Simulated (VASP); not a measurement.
# LuI3 (Pm-3m) in VASP: single point with PBEsol

Aim: the single point of LuI3 with PBEsol.

Program: VASP 6.6.1. These are calculated values, not measurements. Logs are shortened: lines on timing, memory, paths and dates and some standing lists are left out, and cuts for length are marked.

### Step 1. The cell of the first run

The structure is cubic, space group Pm-3m (No. 221). Conventional cell: a = 5.843 Å, b = 5.843 Å, c = 5.843 Å, α = 90.00°, β = 90.00°, γ = 90.00°. Lu (site symmetry m-3m) has 6 I at 2.92 Å within 3.8 Å. I (site symmetry 4/mmm) has 2 Lu at 2.92 Å within 3.8 Å.

### Step 2. Single point, PBEsol

Input file POSCAR:

```
LuI3
1.0
    5.8434353077      0.0000000000      0.0000000000
    0.0000000000      5.8434353077      0.0000000000
    0.0000000000      0.0000000000      5.8434353077
Lu I
1 3
Direct
    0.0000000000      0.0000000000      0.0000000000
    0.5000000000      0.0000000000      0.0000000000
    0.0000000000      0.0000000000      0.5000000000
    0.0000000000      0.5000000000      0.0000000000
```

Input file INCAR.step1:

```
SYSTEM = LuI3
  PREC = Accurate
  ENCUT = 520
  EDIFF = 1E-6
  ISMEAR = 0
  SIGMA = 0.05
  LREAL = .FALSE.
  LASPH = .TRUE.
  NELM = 100
  ALGO = Normal
  ISIF = 2
  LWAVE = .FALSE.
  LCHARG = .TRUE.
  GGA = PS
  NBANDS = 31
```

Input file KPOINTS.step1:

```
regular mesh
0
G
  6 6 6
  0 0 0
```

Input file INCAR.step2:

```
SYSTEM = LuI3
  PREC = Accurate
  ENCUT = 520
  EDIFF = 1E-6
  ISMEAR = -5
  SIGMA = 0.05
  LREAL = .FALSE.
  LASPH = .TRUE.
  NELM = 100
  ALGO = Normal
  ISIF = 2
  LWAVE = .FALSE.
  LCHARG = .FALSE.
  GGA = PS
  LORBIT = 11
  NBANDS = 31
  NEDOS = 1001
  ICHARG = 11
```

Input file KPOINTS.step2:

```
regular mesh
0
G
  9 9 9
  0 0 0
```

Potentials or basis: VASP PAW PBE potentials, release 64 (Lu, I).

Started as:

```
> cat potpaw_PBE.64/Lu/POTCAR potpaw_PBE.64/I/POTCAR > POTCAR
> cp INCAR.step1 INCAR
> cp KPOINTS.step1 KPOINTS
> mpirun -np 1 vasp_std > vasp.out
> cp INCAR.step2 INCAR
> cp KPOINTS.step2 KPOINTS
> mpirun -np 1 vasp_std > vasp.out
```

OUTCAR:

```text
SYSTEM = LuI3
   PREC = Accurate
   ENCUT = 520
   EDIFF = 1E-6
   ISMEAR = -5
   LREAL = .FALSE.
   LASPH = .TRUE.
   NELM = 100
   ISIF = 2
   GGA = PS
   LORBIT = 11
   ICHARG = 11

 ion  position               nearest neighbor table
   1  0.000  0.000  0.000-   2 2.92   3 2.92   4 2.92   3 2.92   4 2.92   2 2.92
   2  0.500  0.000  0.000-   1 2.92   1 2.92
   3  0.000  0.000  0.500-   1 2.92   1 2.92
   4  0.000  0.500  0.000-   1 2.92   1 2.92

  LATTYP: Found a simple cubic cell.
 ALAT       =     5.8434353077

  Lattice vectors:

 A1 = (   5.8434353077,   0.0000000000,   0.0000000000)
 A2 = (   0.0000000000,   5.8434353077,   0.0000000000)
 A3 = (   0.0000000000,   0.0000000000,   5.8434353077)

Analysis of symmetry for initial positions (statically):
=====================================================================
 Subroutine PRICEL returns:
 Original cell was already a primitive cell.

 Routine SETGRP: Setting up the symmetry group for a
 simple cubic supercell.

 Subroutine GETGRP returns: Found 48 space group operations
 (whereof 48 operations were pure point group operations)
 out of a pool of 48 trial point group operations.

The static configuration has the point symmetry O_h .

Analysis of symmetry for dynamics (positions and initial velocities):
=====================================================================
 Subroutine PRICEL returns:
 Original cell was already a primitive cell.

 Routine SETGRP: Setting up the symmetry group for a
 simple cubic supercell.

 Subroutine GETGRP returns: Found 48 space group operations
 (whereof 48 operations were pure point group operations)
 out of a pool of 48 trial point group operations.

The dynamic configuration has the point symmetry O_h .

 Subroutine INISYM returns: Found 48 space group operations
 (whereof 48 operations are pure point group operations),
 and found     1 'primitive' translations

----------------------------------------------------------------------------------------

                                     Primitive cell

  volume of cell :     199.5284

  direct lattice vectors                    reciprocal lattice vectors
     5.843435308  0.000000000  0.000000000     0.171132210  0.000000000  0.000000000
[... 99 lines left out ...]
   ISYM   =      2    0-nonsym 1-usesym 2-fastsym
   POTIM  = 0.5000    time-step for ionic-motion
   TEBEG  =    0.0;   TEEND  =   0.0 temperature during run
   PSTRESS=    0.0 pullay stress
   NELECT =      46.0000    total number of electrons
   NUPDOWN=      -1.0000    fix difference up-down
   EMIN   =  10.00;   EMAX   =-10.00  energy-range for DOS
   EFERMI =   0.00;   METHOD = LEGACY
   ISMEAR =    -5;   SIGMA  =   0.05  broadening in eV -4-tet -1-fermi 0-gaus
   EFERMI_NEDOS =   21; number of points for ismear=-14 and -15
   IALGO  =     38    algorithm
   IMIX   =      4    mixing-type and parameters
     AMIX     =   0.40;   BMIX     =  1.00
     AMIX_MAG =   1.60;   BMIX_MAG =  1.00
  volume/ion in A,a.u.               =      49.88       336.62
  Fermi-wavevector in a.u.,A,eV,Ry     =   1.003828  1.896959 13.710185  1.007670
  Thomas-Fermi vector in A             =   2.136405
   LORBIT       =     11    0 simple, 1 ext, 2 COOP (PROOUT), +10 PAW based schemes
   GGA     = PS    functional components
   LHFCALC =     F    Hartree Fock is set to
   AEXX    =    0.0000 exact exchange contribution
   IVDW    =     0    specifies the selected vdW correction
   LEPSILON=     F    determine dielectric tensor
   LRPA    =     F    only Hartree local field effects (RPA)
 non-spin polarized calculation
 Fermi weights with tetrahedron method with Bloechl corrections
  energy-cutoff  :      520.00
  volume of cell :      199.53
 maximum number of plane-waves:      5449
 NGX is ok and might be reduce to    48

 number of electron      46.0000012 magnetization

 Free energy of the ion-electron system (eV)
  ---------------------------------------------------
  ext. energy  EPLUGINS =         0.00000000
  ---------------------------------------------------
  free energy    TOTEN  =       -14.79834571 eV

  energy without entropy =      -14.79834571  energy(sigma->0) =      -14.79834571

 E-fermi :   0.2090     XC(G=0):  -7.1615

 val. band max:        0.1611001315   @ k =   0.4444   0.4444   0.4444
 cond. band min:       2.3391382754   @ k =   0.0000   0.0000   0.0000
 fundamental gap:      2.1780381439
 Fermi energy:         0.2090225403

 k-point     1 :       0.0000    0.0000    0.0000
  band No.  band energies     occupation
      1     -55.9857      2.00000
      2     -26.6606      2.00000
      3     -26.6606      2.00000
      4     -26.6606      2.00000
      5     -11.9363      2.00000
      6     -11.2752      2.00000
[... 805 lines left out ...]
     30       7.0873      0.00000
     31       7.2411      0.00000

 [... further k-points ...]

------------------------ aborting loop because EDIFF is reached ----------------------------------------

  FORCE on cell =-STRESS in cart. coord.  units (eV):
  Direction    XX          YY          ZZ          XY          YZ          ZX
  --------------------------------------------------------------------------------------
  -------------------------------------------------------------------------------------
  Total        0.0461806      0.0461806      0.0461806      0.0000000      0.0000000     -0.0000000
  in kB        0.3708216      0.3708216      0.3708216      0.0000000      0.0000000     -0.0000000
  external PRESSURE =       0.3708216 kB  Pullay stress =       0.0000000 kB

 VOLUME and BASIS-vectors are now :
 -----------------------------------------------------------------------------
  energy-cutoff  :      520.00
  volume of cell :      199.53
      direct lattice vectors                 reciprocal lattice vectors
     5.843435308  0.000000000  0.000000000     0.171132210  0.000000000  0.000000000
     0.000000000  5.843435308  0.000000000     0.000000000  0.171132210  0.000000000
     0.000000000  0.000000000  5.843435308     0.000000000  0.000000000  0.171132210

 POSITION                                       TOTAL-FORCE (eV/Angst)
 -----------------------------------------------------------------------------------
      0.00000      0.00000      0.00000         0.000000      0.000000      0.000000
      2.92172      0.00000      0.00000         0.000000      0.000000      0.000000
      0.00000      0.00000      2.92172         0.000000      0.000000      0.000000
      0.00000      2.92172      0.00000         0.000000      0.000000      0.000000
 -----------------------------------------------------------------------------------
    total drift:                               -0.000000     -0.000000      0.000000

  FREE ENERGIE OF THE ION-ELECTRON SYSTEM (eV)
  ---------------------------------------------------
  free  energy   TOTEN  =       -14.7983457090 eV

  energy  without entropy=      -14.7983457090  energy(sigma->0) =      -14.79834571

 total charge

# of ion       s       p       d       f       tot
--------------------------------------------------
    1        2.223   6.069   0.760  14.017  23.069
    2        1.494   2.838   0.009   0.000   4.341
    3        1.494   2.838   0.009   0.000   4.341
    4        1.494   2.838   0.009   0.000   4.341
--------------------------------------------------
tot          6.705  14.583   0.786  14.017  36.091
```

OUTCAR.step1:

```text
SYSTEM = LuI3
   PREC = Accurate
   ENCUT = 520
   EDIFF = 1E-6
   ISMEAR = 0
   LREAL = .FALSE.
   LASPH = .TRUE.
   NELM = 100
[... 901 lines left out ...]
      2.92172      0.00000      0.00000         0.000000      0.000000      0.000000
      0.00000      0.00000      2.92172         0.000000      0.000000      0.000000
      0.00000      2.92172      0.00000         0.000000      0.000000      0.000000
 -----------------------------------------------------------------------------------
    total drift:                               -0.000000     -0.000000      0.000000

  FREE ENERGIE OF THE ION-ELECTRON SYSTEM (eV)
  ---------------------------------------------------
  free  energy   TOTEN  =       -14.7992739213 eV

  energy  without entropy=      -14.7992739213  energy(sigma->0) =      -14.79927392
```

OSZICAR.step1:

```text
N       E                     dE             d eps       ncg     rms          rms(c)
DAV:   1     0.364088406676E+03    0.36409E+03   -0.17453E+04  1676   0.310E+03
DAV:   2     0.313048794493E+02   -0.33278E+03   -0.31495E+03  1598   0.633E+02
DAV:   3    -0.116494071390E+02   -0.42954E+02   -0.42325E+02  1478   0.120E+02
DAV:   4    -0.149852356771E+02   -0.33358E+01   -0.33201E+01  1734   0.353E+01
DAV:   5    -0.151059513630E+02   -0.12072E+00   -0.12061E+00  1859   0.571E+00    0.643E+00
DAV:   6    -0.148301324066E+02    0.27582E+00   -0.54190E-01  1951   0.240E+01    0.368E+00
DAV:   7    -0.148008660602E+02    0.29266E-01   -0.44204E-01  1898   0.502E+00    0.130E+00
DAV:   8    -0.147988087371E+02    0.20573E-02   -0.75947E-02  1760   0.399E+00    0.283E-01
DAV:   9    -0.147989184712E+02   -0.10973E-03   -0.60460E-03  1728   0.136E+00    0.110E-01
DAV:  10    -0.147992389170E+02   -0.32045E-03   -0.13274E-03  1703   0.183E-01    0.588E-02
DAV:  11    -0.147992863885E+02   -0.47471E-04   -0.12757E-04  1680   0.156E-01    0.324E-02
DAV:  12    -0.147992736215E+02    0.12767E-04   -0.82906E-05  1810   0.154E-01    0.404E-03
DAV:  13    -0.147992742321E+02   -0.61065E-06   -0.15736E-05  1402   0.211E-02    0.903E-03
DAV:  14    -0.147992739213E+02    0.31084E-06   -0.63526E-07  1053   0.502E-03
   1 F= -.14799274E+02 E0= -.14799274E+02  d E =-.180960E-18
```

It took 2.5 min on 1 thread of AMD EPYC 9R45 (Zen 5), shared host; peak memory 0.4 GiB.

What came out:

| Property | Result |
| --- | --- |
| Valence electrons inside the program's atomic spheres | Lu 23.07; I 4.34 |

Caveat: the PAW data sets were made with another functional, which shifts forces and pressure a little; spin-orbit coupling is left out, which moves the levels of the heavy elements.
